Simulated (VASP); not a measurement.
# Ca2ZrN2 (P-6m2) in VASP: further runs

Runs on Ca2ZrN2. Level: PBE. Tasks: relaxation of cell and atoms.

Program: VASP 6.6.1. These are calculated values, not measurements. Logs are shortened: lines on timing, memory, paths and dates and some standing lists are left out, and cuts for length are marked.

**1. The crystal as given**

It takes space group P-6m2 (No. 187, hexagonal). The conventional cell has a = 3.679 Å, b = 3.679 Å, c = 8.201 Å, α = 90.00°, β = 90.00°, γ = 120.00°. Ca (site symmetry 3m) has 1 Ca at 2.62 Å and 1 N at 2.79 Å as nearest neighbours. Zr (site symmetry -6m2) has 6 N at 2.12 Å as nearest neighbours. N (site symmetry -6m2) has 3 Zr at 2.12 Å and 3 N at 2.12 Å as nearest neighbours. N (site symmetry -6m2) has 3 Zr at 2.12 Å and 3 N at 2.12 Å as nearest neighbours.

The cell was built by a generator and needn't be a form met in nature.

**2. Relaxation of cell and atoms, PBE**

The input, INCAR:

```
SYSTEM = Ca2ZrN2
ALGO = Fast ; EDIFF = 1E-4
EDIFFG = -0.08 ; ENCUT = 520
GGA = PE ; IBRION = 2
ISIF = 3 ; ISMEAR = 0
KPAR = 2 ; LASPH = .TRUE.
LCHARG = .FALSE. ; LREAL = .FALSE.
LWAVE = .FALSE. ; NELM = 60
NSW = 24 ; PREC = Normal
SIGMA = 0.15
```

The input, KPOINTS:

```
k-points
0
G
  4 4 2
  0 0 0
```

The input, POSCAR:

```
Ca2ZrN2
1.0
    3.6792706600      0.0000000000      0.0000000000
   -1.8396353300      3.1863418600      0.0000000000
    0.0000000000      0.0000000000      8.2008875300
Ca Zr N
2 1 2
Direct
    0.6666666700      0.3333333300      0.8404791700
    0.6666666700      0.3333333300      0.1595208300
    0.0000000000      0.0000000000      0.5000000000
    0.3333333300      0.6666666700      0.5000000000
    0.6666666700      0.3333333300      0.5000000000
```

Potentials or basis: VASP PAW PBE potentials, release 64 (Ca_sv, Zr_sv, N).

On the command line:

```console
$ cat potpaw_PBE.64/Ca_sv/POTCAR potpaw_PBE.64/Zr_sv/POTCAR potpaw_PBE.64/N/POTCAR > POTCAR
$ mpirun -np 2 vasp_std > vasp.out
```

OUTCAR:

```text
SYSTEM = Ca2ZrN2
   EDIFF = 1E-4
   EDIFFG = -0.08
   ENCUT = 520
   GGA = PE
   IBRION = 2
   ISIF = 3
   ISMEAR = 0
   LASPH = .TRUE.
   LREAL = .FALSE.
   NELM = 60
   NSW = 24
   PREC = Normal

 ion  position               nearest neighbor table
   1  0.667  0.333  0.840-   2 2.62   3 3.51   3 3.51   3 3.51
   2  0.667  0.333  0.160-   1 2.62   3 3.51   3 3.51   3 3.51
   3  0.000  0.000  0.500-   4 2.12   5 2.12   5 2.12   4 2.12   5 2.12   4 2.12   1 3.51   2 3.51
                             1 3.51   2 3.51   1 3.51   2 3.51
   4  0.333  0.667  0.500-   3 2.12   3 2.12   3 2.12
   5  0.667  0.333  0.500-   3 2.12   3 2.12   3 2.12

  LATTYP: Found a hexagonal cell.
 ALAT       =     3.6792706600
 C/A-ratio  =     2.2289438011

  Lattice vectors:

 A1 = (   3.6792706600,   0.0000000000,   0.0000000000)
 A2 = (  -1.8396353300,   3.1863418600,   0.0000000000)
 A3 = (   0.0000000000,   0.0000000000,   8.2008875300)

Analysis of symmetry for initial positions (statically):
=====================================================================
 Subroutine PRICEL returns:
 Original cell was already a primitive cell.

 Routine SETGRP: Setting up the symmetry group for a
 hexagonal supercell.

 Subroutine GETGRP returns: Found 12 space group operations
 (whereof 12 operations were pure point group operations)
 out of a pool of 24 trial point group operations.

The static configuration has the point symmetry D_3h.

Analysis of symmetry for dynamics (positions and initial velocities):
=====================================================================
 Subroutine PRICEL returns:
 Original cell was already a primitive cell.

 Routine SETGRP: Setting up the symmetry group for a
 hexagonal supercell.

 Subroutine GETGRP returns: Found 12 space group operations
 (whereof 12 operations were pure point group operations)
 out of a pool of 24 trial point group operations.

The dynamic configuration has the point symmetry D_3h.

 Subroutine INISYM returns: Found 12 space group operations
 (whereof 12 operations are pure point group operations),
 and found     1 'primitive' translations

----------------------------------------------------------------------------------------

                                     Primitive cell

  volume of cell :      96.1424

  direct lattice vectors                    reciprocal lattice vectors
     3.679270660  0.000000000  0.000000000     0.271792997  0.156919760  0.000000000
    -1.839635330  3.186341860  0.000000000     0.000000000  0.313839520  0.000000000
     0.000000000  0.000000000  8.200887530     0.000000000  0.000000000  0.121938022

  length of vectors
     3.679270660  3.679270661  8.200887530     0.313839520  0.313839520  0.121938022

  position of ions in fractional coordinates (direct lattice)
     0.666666670  0.333333330  0.840479170
     0.666666670  0.333333330  0.159520830
     0.000000000  0.000000000  0.500000000
     0.333333330  0.666666670  0.500000000
     0.666666670  0.333333330  0.500000000

  ion indices of the primitive-cell ions
   primitive index   ion index
                 1           1
                 2           2
                 3           3
                 4           4
                 5           5

----------------------------------------------------------------------------------------

 KPOINTS: k-points

Automatic generation of k-mesh.
 Grid dimensions read from file:
 generate k-points for:    4    4    2

 Generating k-lattice:

  Cartesian coordinates                     Fractional coordinates (reciprocal lattice)
     0.067948249  0.039229940  0.000000000     0.250000000  0.000000000  0.000000000
     0.000000000  0.078459880  0.000000000     0.000000000  0.250000000  0.000000000
     0.000000000  0.000000000  0.060969011     0.000000000  0.000000000  0.500000000

  Length of vectors
     0.078459880  0.078459880  0.060969011

  Shift w.r.t. Gamma in fractional coordinates (k-lattice)
     0.000000000  0.000000000  0.000000000

 Subroutine IBZKPT returns following result:
 ===========================================

 Found      8 irreducible k-points:

 Following reciprocal coordinates:
            Coordinates               Weight
  0.000000  0.000000  0.000000      1.000000
  0.250000  0.000000  0.000000      6.000000
  0.500000  0.000000  0.000000      3.000000
  0.250000  0.250000  0.000000      6.000000
  0.000000  0.000000  0.500000      1.000000
  0.250000  0.000000  0.500000      6.000000
  0.500000  0.000000  0.500000      3.000000
  0.250000  0.250000  0.500000      6.000000
   k-points           NKPTS =      8   k-points in BZ     NKDIM =      8   number of bands    NBANDS=     25
   number of dos      NEDOS =    301   number of ions     NIONS =      5
   total plane-waves  NPLWV =  27648
   dimension x,y,z NGX =    24 NGY =   24 NGZ =   48
   dimension x,y,z NGXF=    48 NGYF=   48 NGZF=   96
   ions per type =               2   1   2
   NGX,Y,Z   is equivalent  to a cutoff of  10.84, 10.84,  9.73 a.u.
   NGXF,Y,Z  is equivalent  to a cutoff of  21.69, 21.69, 19.46 a.u.
 SYSTEM =  Ca2ZrN2
   PREC   = normal    normal or accurate (medium, high low for compatibility)
   ISTART =      0    job   : 0-new  1-cont  2-samecut
   ICHARG =      2    charge: 1-file 2-atom 10-const
   ISPIN  =      1    spin polarized calculation?
   LNONCOLLINEAR =      F non collinear calculations
   LSORBIT =      F    spin-orbit coupling
   LASPH  =      T    aspherical Exc in radial PAW
   ENCUT  =  520.0 eV  38.22 Ry    6.18 a.u.   6.84  6.84 15.25*2*pi/ulx,y,z
   NELM   =     60;   NELMIN=  2; NELMDL= -5     # of ELM steps
   EDIFF  = 0.1E-03   stopping-criterion for ELM
   LREAL  =      F    real-space projection
   EDIFFG = -.8E-01   stopping-criterion for IOM
   NSW    =     24    number of steps for IOM
   IBRION =      2    ionic relax: 0-MD 1-quasi-New 2-CG
   NFREE  =      1    steps in history (QN), initial steepest desc. (CG)
   ISIF   =      3    stress and relaxation
   ISYM   =      2    0-nonsym 1-usesym 2-fastsym
   POTIM  = 0.5000    time-step for ionic-motion
   TEBEG  =    0.0;   TEEND  =   0.0 temperature during run
   PSTRESS=    0.0 pullay stress
   NELECT =      42.0000    total number of electrons
   NUPDOWN=      -1.0000    fix difference up-down
   EMIN   =  10.00;   EMAX   =-10.00  energy-range for DOS
   EFERMI =   0.00;   METHOD = LEGACY
   ISMEAR =     0;   SIGMA  =   0.15  broadening in eV -4-tet -1-fermi 0-gaus
   EFERMI_NEDOS =   21; number of points for ismear=-14 and -15
   IALGO  =     68    algorithm
   IMIX   =      4    mixing-type and parameters
     AMIX     =   0.40;   BMIX     =  1.00
     AMIX_MAG =   1.60;   BMIX_MAG =  1.00
  volume/ion in A,a.u.               =      19.23       129.76
  Fermi-wavevector in a.u.,A,eV,Ry     =   1.242185  2.347389 20.994110  1.543024
  Thomas-Fermi vector in A             =   2.376550
   LORBIT       =      0    0 simple, 1 ext, 2 COOP (PROOUT), +10 PAW based schemes
   GGA     = PE    functional components
   LHFCALC =     F    Hartree Fock is set to
   AEXX    =    0.0000 exact exchange contribution
   IVDW    =     0    specifies the selected vdW correction
   LEPSILON=     F    determine dielectric tensor
   LRPA    =     F    only Hartree local field effects (RPA)
 conjugate gradient relaxation of ions
 non-spin polarized calculation
 RMM-DIIS sequential band-by-band and
 Gauss-broadening in eV      SIGMA  =   0.15
  energy-cutoff  :      520.00
  volume of cell :       96.14
 maximum number of plane-waves:      2610
   NGX = 13   NGY = 13   NGZ = 31

--------------------------------------- Ionic step        1  -------------------------------------------

 number of electron      41.9999990 magnetization

 Free energy of the ion-electron system (eV)
  ---------------------------------------------------
  ext. energy  EPLUGINS =         0.00000000
  ---------------------------------------------------
  free energy    TOTEN  =       -26.76241486 eV

  energy without entropy =      -26.73816449  energy(sigma->0) =      -26.75028968

------------------------ aborting loop because EDIFF is reached ----------------------------------------

  FORCE on cell =-STRESS in cart. coord.  units (eV):
  Direction    XX          YY          ZZ          XY          YZ          ZX
  --------------------------------------------------------------------------------------
  -------------------------------------------------------------------------------------
  Total       10.9544277     10.9544277      2.8705089      0.0000000     -0.0000000      0.0000000
  in kB      182.5514607    182.5514609     47.8359631      0.0000000     -0.0000000      0.0000000
  external PRESSURE =     137.6462949 kB  Pullay stress =       0.0000000 kB
[... 180 lines left out ...]
  energy  without entropy=      -28.5094677675  energy(sigma->0) =      -28.55487166

--------------------------------------- Ionic step        6  -------------------------------------------

 number of electron      41.9999994 magnetization

 E-fermi :   4.1568     XC(G=0):  -9.1124

 val. band max:        4.1122290229   @ k =   0.0000   0.0000   0.0000
 cond. band min:       4.1677869020   @ k =   0.2500   0.0000   0.0000
 fundamental gap:      0.0555578790
 Fermi energy:         4.1568433982

 k-point     1 :       0.0000    0.0000    0.0000
  band No.  band energies     occupation
      1     -44.5891      2.00000
      2     -37.3383      2.00000
      3     -37.3301      2.00000
      4     -22.8702      2.00000
      5     -22.5554      2.00000
      6     -22.5554      2.00000
[... 288 lines left out ...]
  energy  without entropy=      -28.5555347816  energy(sigma->0) =      -28.58908920

--------------------------------------- Ionic step        8  -------------------------------------------

 number of electron      41.9999997 magnetization

 Free energy of the ion-electron system (eV)
  ---------------------------------------------------
  ext. energy  EPLUGINS =         0.00000000
  ---------------------------------------------------
  free energy    TOTEN  =       -28.63906175 eV

  energy without entropy =      -28.56177152  energy(sigma->0) =      -28.60041664

 E-fermi :   3.9221     XC(G=0):  -8.9566

 val. band max:        3.8798658278   @ k =   0.5000   0.0000   0.0000
 cond. band min:       3.9492591842   @ k =   0.5000   0.0000   0.5000
 fundamental gap:      0.0693933564
 Fermi energy:         3.9220833398

 k-point     1 :       0.0000    0.0000    0.0000
  band No.  band energies     occupation
      1     -44.9523      2.00000
      2     -37.5890      2.00000
      3     -37.5828      2.00000
      4     -23.2284      2.00000
      5     -22.8834      2.00000
      6     -22.8833      2.00000
[... 245 lines left out ...]
  FREE ENERGIE OF THE ION-ELECTRON SYSTEM (eV)
  ---------------------------------------------------
  free  energy   TOTEN  =       -28.6390617530 eV

  energy  without entropy=      -28.5617715242  energy(sigma->0) =      -28.60041664

 reached required accuracy - stopping structural energy minimisation
```

It took 45 s on 2 MPI ranks of Intel Xeon Platinum 8488C (Sapphire Rapids), shared host; peak memory 0.17 GiB.

Results:

```yaml
Free_energy: -28.6391 eV
Relaxed_volume: 23.07 Å³/atom
Relaxed_cell: a = 4.008 Å, b = 4.008 Å, c = 8.290 Å, α = 90.00°, β = 90.00°, γ = 120.00°
Space_group_after_relaxing_to_0.05_Å: P-6m2 (No. 187)
Energy_gained_by_relaxing: 375.3 meV/atom
Ionic_steps: 8
Pressure_after_relaxing: 0.0 GPa
Largest_force_after_relaxing: 0.016 eV/Å
Band_gap_on_the_k_mesh: none (metal or under the smearing width)
```

Forces on the atoms (eV/Å):
```
Ca   0.000  0.000  0.016
Ca   0.000  0.000 -0.016
Zr   0.000  0.000  0.000
N    0.000  0.000  0.000
N    0.000  0.000  0.000
```

Step by step:
| step | energy change (eV) | largest force (eV/Å) | pressure (GPa) | volume (Å³) |
| --- | --- | --- | --- | --- |
| 1 | 0.0000 | 2.5274 | 13.76 | 96.14 |
| 2 | -0.9135 | 2.2197 | -6.54 | 120.80 |
| 3 | -1.0091 | 2.2700 | -2.89 | 113.78 |
| 4 | -1.4897 | 1.4471 | -1.37 | 112.89 |
| 5 | -1.8379 | 0.1273 | 2.16 | 111.34 |
| 6 | -1.8386 | 0.0031 | 2.48 | 111.24 |
| 7 | -1.8602 | 0.0099 | -1.16 | 118.15 |
| 8 | -1.8766 | 0.0158 | -0.02 | 115.33 |

Final structure:
```
CELL_PARAMETERS angstrom
4.00812 0.00000 0.00000
-2.00406 3.47113 0.00000
0.00000 0.00000 8.28958
ATOMIC_POSITIONS crystal
Ca 0.66667 0.33333 0.78100
Ca 0.66667 0.33333 0.21900
Zr 0.00000 0.00000 0.50000
N 0.33333 0.66667 0.50000
N 0.66667 0.33333 0.50000
```

Levels at points of the mesh, in eV from the Fermi level:
| k point | band 19 | band 20 | band 21 | band 22 | band 23 | band 24 |
| --- | --- | --- | --- | --- | --- | --- |
| (0.00, 0.00, 0.00) | -1.30 | -0.05 | 0.35 | 0.52 | 0.52 | 0.90 |
| (0.50, 0.00, 0.00) | -1.19 | -1.05 | -0.04 | 0.04 | 0.65 | 0.69 |
| (0.00, 0.00, 0.50) | -2.05 | -0.95 | 0.53 | 0.53 | 0.86 | 0.86 |
| (0.50, 0.00, 0.50) | -1.18 | -0.78 | -0.10 | 0.03 | 0.17 | 0.61 |

Caveat: the k mesh is coarse (spacing up to 0.49 Å⁻¹), so the values aren't converged; the volume moved by over 15 % at a fixed basis, so the end points are rough; the relaxation stopped at a loose force limit of 0.08 eV/Å, so its end isn't a converged minimum.

[end of part 1 of 2]
